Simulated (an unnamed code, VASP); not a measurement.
# C ((7,0) C nanotube) in two plane-wave programs, part 3 of 3

One calculation is typed for both programs; each brings its own data sets. How far apart do they land? Of the first pair: The structure shown is the start of the unnamed-code relaxation below; VASP solves that cell, so the two are compared at the walk's first step.

VASP 6.6.1 and the unnamed code.

So far. Step 4 (Comparison): The forces differ by 10.0 meV/Å r.m.s., which is 1.3 % of the r.m.s. force of 0.749 eV/Å (both taken over all components).

### 6. VASP: single point, PBE, start cell, pair 2

Level of this step: PBE; plane waves and PAW (C) (VASP).

The same cell, functional, mesh and smearing now go to VASP, with its own data sets.

The input, INCAR:

```
SYSTEM = C
PREC = Accurate
ENCUT = 520
EDIFF = 1E-06
NELM = 120
ISMEAR = -1
SIGMA = 0.05
LREAL = .FALSE.
ALGO = Normal
GGA = PE
NBANDS = 76
LORBIT = 11
LWAVE = .FALSE.
LCHARG = .FALSE.
ISIF = 2
LASPH = .TRUE.
GGA_COMPAT = .FALSE.
EFERMI = MIDGAP
KPAR = 4
```

The input, POSCAR:

```
C
1.0
   12.2800000000      0.0000000000      0.0000000000
    0.0000000000     12.1430000000      0.0000000000
    0.0000000000      0.0000000000      4.3973074518
C
28
Direct
    0.2948370521      0.5999060364      0.0005472098
    0.2948370521      0.4000782344      0.0005472098
    0.4493355048      0.7245007000      0.0005434007
    0.4493355048      0.2754835708      0.0005434007
    0.6419798046      0.6800203410      0.0005382839
    0.6419798046      0.3199639298      0.0005382839
    0.7277432410      0.4999921354      0.0005391936
    0.2948370521      0.5999060364      0.3327860892
    0.2948370521      0.4000782344      0.3327860892
    0.4493355048      0.7245007000      0.3327898984
    0.4493355048      0.2754835708      0.3327898984
    0.6419798046      0.6800203410      0.3327950152
    0.6419798046      0.3199639298      0.3327950152
    0.7277432410      0.4999921354      0.3327941055
    0.2722737785      0.4999921354      0.5005391936
    0.3580372150      0.6800203410      0.5005382840
    0.3580372150      0.3199639298      0.5005382840
    0.5506815146      0.7245007000      0.5005434007
    0.5506815146      0.2754835708      0.5005434007
    0.7051799674      0.5999060364      0.5005472098
    0.7051799674      0.4000782344      0.5005472098
    0.2722737785      0.4999921354      0.8327941055
    0.3580372150      0.6800203410      0.8327950152
    0.3580372150      0.3199639298      0.8327950152
    0.5506815146      0.7245007000      0.8327898984
    0.5506815146      0.2754835708      0.8327898984
    0.7051799674      0.5999060364      0.8327860892
    0.7051799674      0.4000782344      0.8327860892
```

The input, KPOINTS:

```
Automatic mesh
0
Gamma
1 1 14
0 0 0
```

PAW data sets: C (PBE family, release 64).

On the command line:

```bash
mpirun -np 4 vasp_std
```

Numbers of over 12 decimals in the logs are rounded to 6 here.

The program printed:

```text
[banner, memory and clock lines left out]
running    4 mpi-ranks, on    1 nodes
[...]
[... a notice as in an earlier step ...]

 LDA part: xc-table for (Slater+PW92), standard interpolation
 POSCAR, INCAR and KPOINTS ok, starting setup
[...]
entering main loop
       N       E                     dE             d eps       ncg     rms          rms(c)
DAV:   1     0.853129907149E+03    0.85313E+03   -0.47637E+04  1224   0.121E+03
DAV:   2    -0.136730163864E+03   -0.98986E+03   -0.94715E+03  1736   0.286E+02
DAV:   3    -0.261154057838E+03   -0.12442E+03   -0.12323E+03  1472   0.104E+02
DAV:   4    -0.265033309406E+03   -0.38793E+01   -0.38580E+01  1584   0.218E+01
[...]
DAV:  16    -0.250376814599E+03   -0.34645E-03   -0.55871E-05  1320   0.174E-02    0.401E-03
DAV:  17    -0.250376820353E+03   -0.57538E-05   -0.40160E-06  1096   0.504E-03    0.251E-03
DAV:  18    -0.250376820223E+03    0.13037E-06   -0.12415E-06  1100   0.386E-03
   1 F= -.25037682E+03 E0= -.25037634E+03  d E =-.951011E-03
```

From OUTCAR (step 6):

```text
  Total       -3.1418712     -3.1339968    -45.0150561      0.0000000     -0.0000000      0.0000000
  in kB       -7.6769333     -7.6576927   -109.9910087      0.0000000     -0.0000000      0.0000000
  external PRESSURE =     -41.7752116 kB  Pullay stress =       0.0000000 kB

 POSITION                                       TOTAL-FORCE (eV/Angst)
 -----------------------------------------------------------------------------------
      3.62060      7.28466      0.00241         0.068239     -0.032493      0.262899
      3.62060      4.85815      0.00241         0.068239      0.032493      0.262899
      5.51784      8.79761      0.00239         0.017257     -0.073955      0.262847
      5.51784      3.34520      0.00239         0.017257      0.073955      0.262847
      7.88351      8.25749      0.00237        -0.047106     -0.059111      0.262445
      7.88351      3.88532      0.00237        -0.047106      0.059111      0.262445
      8.93669      6.07140      0.00237        -0.075716      0.000000      0.262803
      3.62060      7.28466      1.46336         0.068239     -0.032493     -0.262899
      3.62060      4.85815      1.46336         0.068239      0.032493     -0.262899
      5.51784      8.79761      1.46338         0.017257     -0.073955     -0.262847
      5.51784      3.34520      1.46338         0.017257      0.073955     -0.262847
      7.88351      8.25749      1.46340        -0.047106     -0.059111     -0.262445
      7.88351      3.88532      1.46340        -0.047106      0.059111     -0.262445
      8.93669      6.07140      1.46340        -0.075716      0.000000     -0.262803
[...]
-----------------------------------------------------------------------------------
    total drift:                                0.000008      0.000000     -0.000000

  FREE ENERGIE OF THE ION-ELECTRON SYSTEM (eV)
  ---------------------------------------------------
  free  energy   TOTEN  =      -250.3768202228 eV

  energy  without entropy=     -250.3758692114  energy(sigma->0) =     -250.37634472

[... 1 part as in an earlier step ...]

[... 2 further parts left out ...]
[key lines of the parts left out:]
E-fermi :  -1.3497
```

### 7. Side by side

Forces on 10 of the 28 atoms, those with the largest forces and the largest differences (eV/Å; atoms numbered as in POSCAR):

```
atom         unnamed x, y, z            VASP x, y, z
  C1    0.084, -0.040, 0.255    0.068, -0.032, 0.263
  C2     0.084, 0.040, 0.255     0.068, 0.032, 0.263
  C3    0.021, -0.091, 0.255    0.017, -0.074, 0.263
  C4     0.021, 0.091, 0.255     0.017, 0.074, 0.263
  C8   0.084, -0.040, -0.255   0.068, -0.032, -0.263
 C10   0.021, -0.091, -0.255   0.017, -0.074, -0.263
 C11    0.021, 0.091, -0.255    0.017, 0.074, -0.263
 C19    -0.021, 0.091, 0.255    -0.017, 0.074, 0.263
 C25  -0.021, -0.091, -0.255  -0.017, -0.074, -0.263
 C26   -0.021, 0.091, -0.255   -0.017, 0.074, -0.263
```

The forces differ by 11 meV/Å r.m.s., which is 7.0 % of the r.m.s. force of 0.158 eV/Å (both taken over all components).

### 8. The unnamed code: relaxation, PBE

This run makes the geometry at which the two programs are then compared.

The structure compared here is the end of the unnamed-code relaxation.

This is the run of step 5 again, met here at its other cell.

### 9. VASP: single point, PBE, relaxed atoms in a fixed cell, pair 3

The same cell, functional, mesh and smearing now go to VASP, with its own data sets.

INCAR: that of step 6 with these lines changed.

```diff
@@ -2,3 +2,3 @@
 PREC = Accurate
-ENCUT = 520
+ENCUT = 600
 EDIFF = 1E-06
```

The input, POSCAR:

```
C
1.0
   12.2800000000      0.0000000000      0.0000000000
    0.0000000000     12.1430000000      0.0000000000
    0.0000000000      0.0000000000      4.3973074518
C
28
Direct
    0.2959094448      0.5993839654      0.0013071781
    0.2959094448      0.4006002998      0.0013071781
    0.4496011444      0.7233247416      0.0013049456
    0.4496011444      0.2766595237      0.0013049456
    0.6412370180      0.6790784120      0.0012977107
    0.6412370180      0.3209058532      0.0012977107
    0.7265538550      0.4999921326      0.0012986488
    0.2959094448      0.5993839654      0.3320261549
    0.2959094448      0.4006002998      0.3320261549
    0.4496011444      0.7233247416      0.3320283874
    0.4496011444      0.2766595237      0.3320283874
    0.6412370180      0.6790784120      0.3320356223
    0.6412370180      0.3209058532      0.3320356223
    0.7265538550      0.4999921326      0.3320346842
    0.2734631824      0.4999921326      0.5012986488
    0.3587800194      0.6790784120      0.5012977107
    0.3587800194      0.3209058532      0.5012977107
    0.5504158931      0.7233247416      0.5013049456
    0.5504158931      0.2766595237      0.5013049456
    0.7041075927      0.5993839654      0.5013071781
    0.7041075927      0.4006002998      0.5013071781
    0.2734631824      0.4999921326      0.8320346842
    0.3587800194      0.6790784120      0.8320356223
    0.3587800194      0.3209058532      0.8320356223
    0.5504158931      0.7233247416      0.8320283874
    0.5504158931      0.2766595237      0.8320283874
    0.7041075927      0.5993839654      0.8320261549
    0.7041075927      0.4006002998      0.8320261549
```

KPOINTS is that of step 6.

On the command line:

```bash
mpirun -np 4 vasp_std
```

The program printed:

```text
[... set-up lines as in an earlier step ...]
 entering main loop
       N       E                     dE             d eps       ncg     rms          rms(c)
DAV:   1     0.910753828856E+03    0.91075E+03   -0.50877E+04  1216   0.135E+03
DAV:   2    -0.128717191081E+03   -0.10395E+04   -0.99208E+03  1752   0.300E+02
DAV:   3    -0.261314526793E+03   -0.13260E+03   -0.13136E+03  1496   0.109E+02
DAV:   4    -0.265433789330E+03   -0.41193E+01   -0.41003E+01  1584   0.225E+01
[...]
DAV:  16    -0.250462640580E+03   -0.29392E-03   -0.51929E-05  1348   0.164E-02    0.476E-03
DAV:  17    -0.250462642269E+03   -0.16884E-05   -0.25526E-06  1096   0.419E-03    0.221E-03
DAV:  18    -0.250462642454E+03   -0.18523E-06   -0.86760E-07  1088   0.332E-03
   1 F= -.25046264E+03 E0= -.25046200E+03  d E =-.128869E-02
```

Hardware: 4 MPI ranks of AMD EPYC 9R14 (Zen 4), shared host.

From OUTCAR (step 9):

```text
  Total       -0.0601010     -0.0562016    -44.0553726      0.0000000     -0.0000000      0.0000000
  in kB       -0.1468525     -0.1373245   -107.6460919      0.0000000     -0.0000000      0.0000000
  external PRESSURE =     -35.9767563 kB  Pullay stress =       0.0000000 kB

 POSITION                                       TOTAL-FORCE (eV/Angst)
 -----------------------------------------------------------------------------------
      3.63377      7.27832      0.00575        -0.014685      0.007195      0.008145
      3.63377      4.86449      0.00575        -0.014685     -0.007195      0.008145
      5.52110      8.78333      0.00574        -0.003598      0.015848      0.007754
      5.52110      3.35948      0.00574        -0.003598     -0.015848      0.007754
      7.87439      8.24605      0.00571         0.010211      0.012754      0.007958
      7.87439      3.89676      0.00571         0.010211     -0.012754      0.007958
      8.92208      6.07140      0.00571         0.016254      0.000000      0.008395
      3.63377      7.27832      1.46002        -0.014685      0.007195     -0.008145
      3.63377      4.86449      1.46002        -0.014685     -0.007195     -0.008145
      5.52110      8.78333      1.46003        -0.003598      0.015848     -0.007754
      5.52110      3.35948      1.46003        -0.003598     -0.015848     -0.007754
      7.87439      8.24605      1.46006         0.010211      0.012754     -0.007958
      7.87439      3.89676      1.46006         0.010211     -0.012754     -0.007958
      8.92208      6.07140      1.46006         0.016254      0.000000     -0.008395
[...]
-----------------------------------------------------------------------------------
    total drift:                               -0.000004     -0.000003      0.000000

  FREE ENERGIE OF THE ION-ELECTRON SYSTEM (eV)
  ---------------------------------------------------
  free  energy   TOTEN  =      -250.4626424539 eV

  energy  without entropy=     -250.4613537608  energy(sigma->0) =     -250.46199811

[... 1 part as in an earlier step ...]

[... 2 further parts left out ...]
[key lines of the parts left out:]
E-fermi :  -1.3552
```

### 10. Differences

What differs besides the data sets and the points named for the pairs above, as far as they apply: the cutoff is 420 eV in the unnamed code and 600 eV in VASP. Total energies have different zeros and are not compared.

Compared:

```
              quantity  unnamed  VASP  difference
        pressure (GPa)   -3.61  -3.60       -0.01
gap on the k mesh (eV)   0.451  0.448      +0.002
```

The largest component of a force difference here is 16 meV/Å. A gap on the mesh is an upper bound, since the band edges may lie between its points.

### 11. Outcome

```
r.m.s. force difference (single point, PBE, start cell, pair 1)                            : 1.3 % of the r.m.s. force
r.m.s. force difference (single point, PBE, start cell, pair 2)                            : 11 meV/Å
difference in gap on the k mesh (single point, PBE, relaxed atoms in a fixed cell, pair 3) : 0.0023 eV
r.m.s. force difference (single point, PBE, relaxed atoms in a fixed cell, pair 3)         : 11 meV/Å
```

What this shows: The r.m.s. force difference is 11 meV/Å (single point, PBE, start cell, pair 2), within the 12 meV/Å picked in this series as the mark of a large difference. 4 further pairs of this series are not shown here. How closely two codes agree says nothing of how well the functional describes the real material.

[Lines on the potential files, build, host, timing and source positions are cut from VASP's logs without a mark.]

[Logs are printed without paths, hosts, clocks, repeated set-up lines and the standing remarks that a program may print on its own settings, such as how far it seeks lower states.]

[Hosts, paths, dates, database ids (printed as entryN), source tags and the programs' standing remarks are cut or masked in the printed files.]

[VASP runs that did not converge can be left out without a line of their own.]
